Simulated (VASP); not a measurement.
# SiF4 on Si(100), buckled dimers

Wanted: the adsorption energy and geometry of SiF4 on Si(100), buckled dimers. The molecule starts over a lower dimer atom site, upright.

Main program and level: VASP 6.6.1; PBE with D3(BJ); plane waves and PAW (Si, H), in the first sound run; inputs show where later runs differ.

### 1. The starting structure

The cell holds 32 atoms: 24 Si and 8 H. Cell: a = 7.707 Å, b = 7.707 Å, c = 27.323 Å, α = 90.0°, β = 90.0°, γ = 90.0°. It derives from Si. six layers of Si with buckled dimers on top and H below. Vacuum lies along c.

### 2. Relaxing the slab

The free atoms relax, while those held by selective dynamics keep their cut positions.

INCAR reads:

```
SYSTEM = Si3H
PREC = Normal
ENCUT = 400
EDIFF = 1E-05
NELM = 120
ISMEAR = 0
SIGMA = 0.05
LREAL = Auto
ALGO = Fast
GGA = PE
IVDW = 12
NBANDS = 80
LORBIT = 11
LWAVE = .FALSE.
LCHARG = .FALSE.
KPAR = 4
NCORE = 2
LASPH = .TRUE.
IBRION = 2
NSW = 40
ISIF = 2
EDIFFG = -0.03
POTIM = 0.4
MAXMIX = 40
IDIPOL = 3
LDIPOL = .TRUE.
DIPOL = 0.5 0.5 0.395
```

POSCAR reads:

```
Si3H
1.0
    7.7074639149      0.0000000000      0.0000000000
    0.0000000000      7.7074639149      0.0000000000
    0.0000000000      0.0000000000     27.3233051593
Si H
24 8
Selective dynamics
Direct
    0.0000000000      0.0000000000      0.3111911200  F F F
    0.5000000000      0.0000000000      0.3111911200  F F F
    0.0000000000      0.5000000000      0.3111911200  F F F
    0.5000000000      0.5000000000      0.3111911200  F F F
    0.2500000000      0.0000000000      0.3610569800  F F F
    0.7500000000      0.0000000000      0.3610569800  F F F
    0.2500000000      0.5000000000      0.3610569800  F F F
    0.7500000000      0.5000000000      0.3610569800  F F F
    0.2500000000      0.2500000000      0.4109228300  T T T
    0.7500000000      0.2500000000      0.4109228300  T T T
    0.2500000000      0.7500000000      0.4109228300  T T T
    0.7500000000      0.7500000000      0.4109228300  T T T
    0.0000000000      0.2500000000      0.4607886900  T T T
    0.5000000000      0.2500000000      0.4607886900  T T T
    0.0000000000      0.7500000000      0.4607886900  T T T
    0.5000000000      0.7500000000      0.4607886900  T T T
    0.0000000000      0.0000000000      0.5106545500  T T T
    0.5000000000      0.0000000000      0.5106545500  T T T
    0.0000000000      0.5000000000      0.5106545500  T T T
    0.5000000000      0.5000000000      0.5106545500  T T T
    0.2500000000      0.0973082700      0.5715000400  T T T
    0.7500000000      0.0973082700      0.5458808800  T T T
    0.2500000000      0.4026917300      0.5458808800  T T T
    0.7500000000      0.4026917300      0.5715000400  T T T
    0.0000000000      0.1430561400      0.2744909500  F F F
    0.0000000000      0.8569438600      0.2744909500  F F F
    0.5000000000      0.1430561400      0.2744909500  F F F
    0.5000000000      0.8569438600      0.2744909500  F F F
    0.0000000000      0.6430561400      0.2744909500  F F F
    0.0000000000      0.3569438600      0.2744909500  F F F
    0.5000000000      0.6430561400      0.2744909500  F F F
    0.5000000000      0.3569438600      0.2744909500  F F F
```

KPOINTS reads:

```
Automatic mesh
0
Gamma
3 3 1
0 0 0
```

The projector-augmented-wave data sets are Si and H (PBE family, release 64).

On the command line:

```console
> mpirun -np 8 vasp_std
```

Log:

```text
[banner, memory and clock lines left out]
running    8 mpi-ranks, on    1 nodes
 distrk:  each k-point on    2 cores,    4 groups
 distr:  one band on    2 cores,    1 groups

 POSCAR found type information on POSCAR SiH
 POSCAR found :  2 types and      32 ions
 LDA part: xc-table for (Slater+PW92), standard interpolation
 POSCAR, INCAR and KPOINTS ok, starting setup
 FFT: planning ... GRIDC
 FFT: planning ... GRID_SOFT
 FFT: planning ... GRID
 WAVECAR not read
 entering main loop
       N       E                     dE             d eps       ncg     rms          rms(c)
DAV:   1     0.460631517611E+03    0.46063E+03   -0.28138E+04   640   0.757E+02
DAV:   2    -0.971731691959E+02   -0.55780E+03   -0.53426E+03   896   0.163E+02
DAV:   3    -0.152790465683E+03   -0.55617E+02   -0.54731E+02   768   0.512E+01
DAV:   4    -0.154685752141E+03   -0.18953E+01   -0.18882E+01   888   0.113E+01
DAV:   5    -0.154764252868E+03   -0.78501E-01   -0.78473E-01   944   0.222E+00    0.189E+01
RMM:   7    -0.149469048187E+03    0.14310E+01   -0.44997E+00   643   0.441E+00    0.161E+00
RMM:   8    -0.149431148160E+03    0.37900E-01   -0.49561E-01   662   0.190E+00    0.948E-01
RMM:   9    -0.149402277342E+03    0.28871E-01   -0.17195E-01   664   0.998E-01    0.332E-01
RMM:  10    -0.149401751843E+03    0.52550E-03   -0.41042E-02   743   0.497E-01    0.305E-01
RMM:  11    -0.149400807175E+03    0.94467E-03   -0.73671E-03   689   0.233E-01    0.147E-01
RMM:  12    -0.149399905200E+03    0.90197E-03   -0.51367E-03   659   0.164E-01    0.555E-02
RMM:  13    -0.149401384639E+03   -0.14794E-02   -0.15632E-03   692   0.961E-02    0.315E-02
RMM:  14    -0.149402781064E+03   -0.13964E-02   -0.67886E-04   649   0.611E-02    0.252E-02
RMM:  15    -0.149403806766E+03   -0.10257E-02   -0.30324E-04   633   0.393E-02    0.137E-02
RMM:  16    -0.149404386485E+03   -0.57972E-03   -0.10523E-04   581   0.250E-02    0.857E-03
RMM:  17    -0.149404801148E+03   -0.41466E-03   -0.39177E-05   511   0.163E-02    0.511E-03
RMM:  18    -0.149404998031E+03   -0.19688E-03   -0.19497E-05   468   0.104E-02    0.467E-03
RMM:  19    -0.149405165437E+03   -0.16741E-03   -0.14939E-05   458   0.779E-03    0.145E-03
RMM:  20    -0.149405182706E+03   -0.17270E-04   -0.33478E-06   395   0.441E-03    0.113E-03
RMM:  21    -0.149405205258E+03   -0.22551E-04   -0.15504E-06   352   0.314E-03    0.522E-04
RMM:  22    -0.149405218344E+03   -0.13087E-04   -0.69600E-07   307   0.244E-03    0.340E-04
RMM:  23    -0.149405228034E+03   -0.96893E-05   -0.62533E-07   285   0.217E-03
   1 F= -.15565196E+03 E0= -.15565147E+03  d E =-.155652E+03
 curvature:   0.00 expect dE= 0.000E+00 dE for cont linesearch  0.000E+00
 trial: gam= 0.00000 g(F)=  0.450E+00 g(S)=  0.000E+00 ort = 0.000E+00 (trialstep = 0.100E+01)
 search vector abs. value=  0.450E+00
 bond charge predicted
       N       E                     dE             d eps       ncg     rms          rms(c)
DAV:   1    -0.149823964192E+03   -0.41875E+00   -0.39966E+00   704   0.454E+00    0.922E-01
RMM:   2    -0.149828833588E+03   -0.48694E-02   -0.21800E-01   646   0.130E+00    0.353E-01
RMM:   3    -0.149836341999E+03   -0.75084E-02   -0.46356E-02   668   0.672E-01    0.169E-01
RMM:   4    -0.149837149877E+03   -0.80788E-03   -0.13121E-02   734   0.348E-01    0.135E-01
RMM:   5    -0.149837576444E+03   -0.42657E-03   -0.20865E-03   673   0.137E-01    0.445E-02
RMM:   6    -0.149837679032E+03   -0.10259E-03   -0.64561E-04   725   0.736E-02    0.226E-02
RMM:   7    -0.149837974834E+03   -0.29580E-03   -0.14766E-04   648   0.311E-02    0.150E-02
RMM:   8    -0.149838057958E+03   -0.83124E-04   -0.26965E-05   471   0.140E-02    0.713E-03
RMM:   9    -0.149838149268E+03   -0.91310E-04   -0.11539E-05   443   0.842E-03    0.442E-03
RMM:  10    -0.149838180488E+03   -0.31220E-04   -0.96344E-06   441   0.649E-03    0.192E-03
RMM:  11    -0.149838193890E+03   -0.13401E-04   -0.30096E-06   423   0.403E-03    0.733E-04
RMM:  12    -0.149838198462E+03   -0.45724E-05   -0.15229E-06   338   0.297E-03
   2 F= -.15605690E+03 E0= -.15605676E+03  d E =-.404941E+00
[... from here on, the cycles between the ionic steps are left out ...]
   3 F= -.15646135E+03 E0= -.15646114E+03  d E =-.809387E+00
   4 F= -.15648716E+03 E0= -.15648693E+03  d E =-.835195E+00
   5 F= -.15649028E+03 E0= -.15649004E+03  d E =-.838314E+00
   6 F= -.15660738E+03 E0= -.15660711E+03  d E =-.117100E+00
   7 F= -.15663789E+03 E0= -.15663763E+03  d E =-.147609E+00
   8 F= -.15670090E+03 E0= -.15670064E+03  d E =-.630142E-01
   9 F= -.15671117E+03 E0= -.15671090E+03  d E =-.732791E-01
  10 F= -.15673375E+03 E0= -.15673366E+03  d E =-.225831E-01
  11 F= -.15673957E+03 E0= -.15673953E+03  d E =-.284060E-01
  12 F= -.15674698E+03 E0= -.15674697E+03  d E =-.740658E-02
  13 F= -.15674726E+03 E0= -.15674725E+03  d E =-.768974E-02
  14 F= -.15675211E+03 E0= -.15675210E+03  d E =-.484746E-02
  15 F= -.15675245E+03 E0= -.15675245E+03  d E =-.519107E-02
  16 F= -.15675478E+03 E0= -.15675477E+03  d E =-.232819E-02
  17 F= -.15675509E+03 E0= -.15675508E+03  d E =-.263523E-02
  18 F= -.15675512E+03 E0= -.15675511E+03  d E =-.267026E-02
  19 F= -.15675655E+03 E0= -.15675653E+03  d E =-.142846E-02
  20 F= -.15675658E+03 E0= -.15675656E+03  d E =-.145798E-02
 curvature:  -2.75 expect dE=-0.713E-03 dE for cont linesearch -0.239E-05
 trial: gam= 0.25998 g(F)=  0.259E-03 g(S)=  0.000E+00 ort = 0.383E-04 (trialstep = 0.267E+01)
 search vector abs. value=  0.393E-03
 bond charge predicted
       N       E                     dE             d eps       ncg     rms          rms(c)
DAV:   1    -0.150539700408E+03    0.66856E-03   -0.20973E-02   696   0.366E-01    0.112E-01
RMM:   2    -0.150539771471E+03   -0.71063E-04   -0.11184E-03   644   0.982E-02    0.113E-01
RMM:   3    -0.150539866827E+03   -0.95356E-04   -0.24977E-04   666   0.501E-02    0.112E-01
RMM:   4    -0.150539868655E+03   -0.18288E-05   -0.54588E-05   583   0.245E-02
  21 F= -.15675678E+03 E0= -.15675675E+03  d E =-.196262E-03
 trial-energy change:   -0.000196  1 .order   -0.000166   -0.000718    0.000386
 step:   1.7353(harm=  1.7353)  dis= 0.00218  next Energy=  -156.756814 (dE=-0.233E-03)
 reached required accuracy - stopping structural energy minimisation
```

It took 7.2 min on 8 MPI ranks of AMD EPYC 7R43, shared host; peak memory 4.1 GiB.

Lines that name or quote the potential files are left out of all logs, and their timing lines are given in words.

From OUTCAR (step 2):

```text
ion  position               nearest neighbor table
   1  0.000  0.000  0.311-  25 1.49  26 1.49   5 2.36   6 2.36
   2  0.500  0.000  0.311-  27 1.49  28 1.49   5 2.36   6 2.36
   3  0.000  0.500  0.311-  29 1.49  30 1.49   7 2.36   8 2.36
   4  0.500  0.500  0.311-  31 1.49  32 1.49   7 2.36   8 2.36
   5  0.250  0.000  0.361-   9 2.36  11 2.36   1 2.36   2 2.36
   6  0.750  0.000  0.361-  10 2.36  12 2.36   1 2.36   2 2.36
   7  0.250  0.500  0.361-   9 2.36  11 2.36   3 2.36   4 2.36
   8  0.750  0.500  0.361-  10 2.36  12 2.36   3 2.36   4 2.36
   9  0.250  0.250  0.411-   5 2.36   7 2.36  13 2.36  14 2.36
  10  0.750  0.250  0.411-   6 2.36   8 2.36  13 2.36  14 2.36
  11  0.250  0.750  0.411-   5 2.36   7 2.36  15 2.36  16 2.36
  12  0.750  0.750  0.411-   6 2.36   8 2.36  15 2.36  16 2.36
  13  0.000  0.250  0.461-  17 2.36  19 2.36   9 2.36  10 2.36
  14  0.500  0.250  0.461-  18 2.36  20 2.36   9 2.36  10 2.36
  15  0.000  0.750  0.461-  17 2.36  19 2.36  11 2.36  12 2.36
  16  0.500  0.750  0.461-  18 2.36  20 2.36  11 2.36  12 2.36
  17  0.000  0.000  0.511-  22 2.28  15 2.36  13 2.36  21 2.65
  18  0.500  0.000  0.511-  22 2.28  16 2.36  14 2.36  21 2.65
  19  0.000  0.500  0.511-  23 2.28  15 2.36  13 2.36  24 2.65
  20  0.500  0.500  0.511-  23 2.28  16 2.36  14 2.36  24 2.65
  21  0.250  0.097  0.572-  23 2.46  18 2.65  17 2.65
  22  0.750  0.097  0.546-  17 2.28  18 2.28  24 2.46
  23  0.250  0.403  0.546-  19 2.28  20 2.28  21 2.46
  24  0.750  0.403  0.572-  22 2.46  20 2.65  19 2.65
  25  0.000  0.143  0.274-   1 1.49
  26  0.000  0.857  0.274-   1 1.49
  27  0.500  0.143  0.274-   2 1.49
  28  0.500  0.857  0.274-   2 1.49
  29  0.000  0.643  0.274-   3 1.49
  30  0.000  0.357  0.274-   3 1.49
  31  0.500  0.643  0.274-   4 1.49
  32  0.500  0.357  0.274-   4 1.49

  LATTYP: Found a simple tetragonal cell.
 ALAT       =     7.7074639149
 C/A-ratio  =     3.5450448372

 Subroutine GETGRP returns: Found  4 space group operations
 (whereof  1 operations were pure point group operations)

The static configuration has the point symmetry C_1 .
 The point group associated with its full space group is C_2v.

 Found      4 irreducible k-points:

   k-points           NKPTS =      4   k-points in BZ     NKDIM =      4   number of bands    NBANDS=     80

   dimension x,y,z NGX =    40 NGY =   40 NGZ =  140
   dimension x,y,z NGXF=    80 NGYF=   80 NGZF=  280

   ENCUT  =  400.0 eV  29.40 Ry    5.42 a.u.  12.57 12.57 44.56*2*pi/ulx,y,z

   NELECT =     104.0000    total number of electrons

 k-points in reciprocal lattice and weights: Automatic mesh
   0.00000000  0.00000000  0.00000000       0.111
   0.33333333  0.00000000  0.00000000       0.222
   0.00000000  0.33333333  0.00000000       0.222
   0.33333333  0.33333333  0.00000000       0.444

 Edisp (eV)   -6.21621

 dipolmoment           0.000000      0.000000      0.028214 electrons x Angstroem

 average (electrostatic) potential at core
       1 -90.2512       2 -90.2512       3 -90.2512       4 -90.2512       5 -90.6013
       6 -90.6192       7 -90.6192       8 -90.6013       9 -90.5215      10 -90.5215
      11 -90.8498      12 -90.8498      13 -90.6873      14 -90.6873      15 -90.9213
      16 -90.9213      17 -90.7809      18 -90.7809      19 -90.7809      20 -90.7809
      21 -90.3510      22 -91.2214      23 -91.2214      24 -90.3510      25 -37.9204
      26 -37.8374      27 -37.9204      28 -37.8374      29 -37.8374      30 -37.9204
      31 -37.8374      32 -37.9204

 E-fermi :  -1.7259

 k-point     1 :       0.0000    0.0000    0.0000
  band No.  band energies     occupation
    ...
     48      -2.4910      2.00000
     49      -2.3833      2.00000
     50      -2.3491      2.00000
     51      -2.1138      2.00000
     52      -2.0968      2.00000
     53      -1.6159      0.00187
     54      -0.7746      0.00000
     55      -0.6898      0.00000
     56      -0.6095      0.00000
     57      -0.3832      0.00000
    ...

 k-point     2 :       0.3333    0.0000    0.0000
  band No.  band energies     occupation
    ...
     48      -2.8233      2.00000
     49      -2.4670      2.00000
     50      -2.3975      2.00000
     51      -2.2796      2.00000
     52      -1.9354      2.00000
     53      -0.9906      0.00000
     54      -0.8470      0.00000
     55      -0.1888      0.00000
     56      -0.0042      0.00000
     57       0.2114      0.00000
    ...

 k-point     3 :       0.0000    0.3333    0.0000
  band No.  band energies     occupation
    ...
     48      -2.6147      2.00000
     49      -2.3656      2.00000
     50      -2.1877      2.00000
     51      -2.0530      2.00000
     52      -2.0047      2.00000
     53      -1.4989      0.00000
     54      -0.7641      0.00000
     55      -0.1898      0.00000
     56      -0.0361      0.00000
     57       0.0791      0.00000
    ...

 Edisp (eV)   -6.21691

  Total      -4.21386     5.41946    -5.32026     0.00000     0.00000     0.00000
  in kB      -4.15944     5.34946    -5.25154     0.00000     0.00000     0.00000
  external pressure =       -1.35 kB  Pullay stress =        0.00 kB

  energy-cutoff  :      400.00
  volume of cell :     1623.14
      direct lattice vectors                 reciprocal lattice vectors
     7.707463915  0.000000000  0.000000000     0.129744364  0.000000000  0.000000000
     0.000000000  7.707463915  0.000000000     0.000000000  0.129744364  0.000000000
     0.000000000  0.000000000 27.323305159     0.000000000  0.000000000  0.036598793

 POSITION                                       TOTAL-FORCE (eV/Angst)
 -----------------------------------------------------------------------------------
      0.00000      0.00000      8.50277         0.002847     -0.157978     -0.314594
      3.85373      0.00000      8.50277        -0.002847     -0.157978     -0.314594
      0.00000      3.85373      8.50277        -0.002847      0.157978     -0.314594
      3.85373      3.85373      8.50277         0.002847      0.157978     -0.314594
      1.92687      0.00000      9.86527        -0.000000     -0.445574     -0.314885
      5.78060      0.00000      9.86527        -0.000000     -0.309235     -0.301818
      1.92687      3.85373      9.86527        -0.000000      0.309235     -0.301818
      5.78060      3.85373      9.86527        -0.000000      0.445574     -0.314885
      1.92687      1.91932     11.14851        -0.000000     -0.027920     -0.008775
      5.78060      1.93441     11.14851        -0.000000      0.027920     -0.008775
      1.92687      5.77209     11.29137        -0.000000      0.001143     -0.018891
      5.78060      5.78910     11.29137        -0.000000     -0.001143     -0.018891
      0.00000      1.92687     12.45869        -0.000000      0.000000      0.017333
      3.85373      1.92687     12.45869        -0.000000      0.000000      0.017333
      0.00000      5.78060     12.69808        -0.000000      0.000000      0.011392
      3.85373      5.78060     12.69808        -0.000000      0.000000      0.011392
      0.11452      0.09248     13.97186         0.006152     -0.002895     -0.018780
      3.73921      0.09248     13.97186        -0.006152     -0.002895     -0.018780
      7.59294      3.76125     13.97186        -0.006152      0.002895     -0.018780
      3.96826      3.76125     13.97186         0.006152      0.002895     -0.018780
      1.92687      0.62257     15.43877        -0.000000      0.005012      0.004491
      5.78060      0.97843     14.71449        -0.000000     -0.001540     -0.001074
      1.92687      2.87530     14.71449        -0.000000      0.001540     -0.001074
      5.78060      3.23117     15.43877        -0.000000     -0.005012      0.004491
      0.00000      1.10260      7.50000         0.005336      0.112276      0.336619
      0.00000      6.60486      7.50000        -0.011367     -0.092288      0.302869
      3.85373      1.10260      7.50000        -0.005336      0.112276      0.336619
      3.85373      6.60486      7.50000         0.011367     -0.092288      0.302869
      0.00000      4.95633      7.50000         0.011367      0.092288      0.302869
      0.00000      2.75113      7.50000        -0.005336     -0.112276      0.336619
      3.85373      4.95633      7.50000        -0.011367      0.092288      0.302869
      3.85373      2.75113      7.50000         0.005336     -0.112276      0.336619
 -----------------------------------------------------------------------------------
    total drift:                               -0.000000      0.000000     -0.004499

  FREE ENERGIE OF THE ION-ELECTRON SYSTEM (eV)
  ---------------------------------------------------
  free  energy   TOTEN  =      -156.7567769337 eV

  energy  without entropy=     -156.7567243922  energy(sigma->0) =     -156.75675066

 reached required accuracy - stopping structural energy minimisation

 vacuum level on the upper side and lower side of the slab         3.263         3.165

 total charge
# of ion       s       p       d       tot
------------------------------------------
    1        0.744   0.996   0.000   1.740
    2        0.744   0.996   0.000   1.740
    3        0.744   0.996   0.000   1.740
    4        0.744   0.996   0.000   1.740
    5        0.745   0.949   0.000   1.694
    6        0.745   0.948   0.000   1.693
    7        0.745   0.948   0.000   1.693
    8        0.745   0.949   0.000   1.694
    9        0.754   0.967   0.000   1.721
   10        0.754   0.967   0.000   1.721
   11        0.749   0.907   0.000   1.657
   12        0.749   0.907   0.000   1.657
   13        0.763   0.918   0.000   1.681
   14        0.763   0.918   0.000   1.681
   15        0.749   0.903   0.000   1.653
   16        0.749   0.903   0.000   1.653
   17        0.757   0.904   0.000   1.662
   18        0.757   0.904   0.000   1.662
   19        0.757   0.904   0.000   1.662
   20        0.757   0.904   0.000   1.662
   21        0.824   0.812   0.000   1.636
   22        0.812   0.813   0.000   1.625
   23        0.812   0.813   0.000   1.625
   24        0.824   0.812   0.000   1.636
   25        0.569   0.016   0.000   0.585
   26        0.570   0.016   0.000   0.586
   27        0.569   0.016   0.000   0.585
   28        0.570   0.016   0.000   0.586
   29        0.570   0.016   0.000   0.586
   30        0.569   0.016   0.000   0.585
   31        0.570   0.016   0.000   0.586
   32        0.569   0.016   0.000   0.585
--------------------------------------------------
tot         22.846  22.163   0.000  45.009

[... 1 further part left out ...]
```

The gap is read on the k-mesh alone, so it is an upper bound where the band edges lie off the mesh. The run keeps the 4 symmetry operations of its start, so it cannot find a distortion of lower symmetry.

(Continued in part 2 of 10.)

[Lines on the potential files, build, host, timing and source positions are cut from VASP's logs without a mark.]

[Logs are printed without paths, hosts, clocks, repeated set-up lines and the standing remarks that a program may print on its own settings, such as how far it seeks lower states.]

[Hosts, paths, dates, database ids (printed as entryN), source tags and the programs' standing remarks are cut or masked in the printed files.]

[Runs that stopped without an error message from VASP are left out.]

[In band tables of VASP the shares of atoms and orbitals are scaled to a sum of 1 inside the atoms' spheres.]
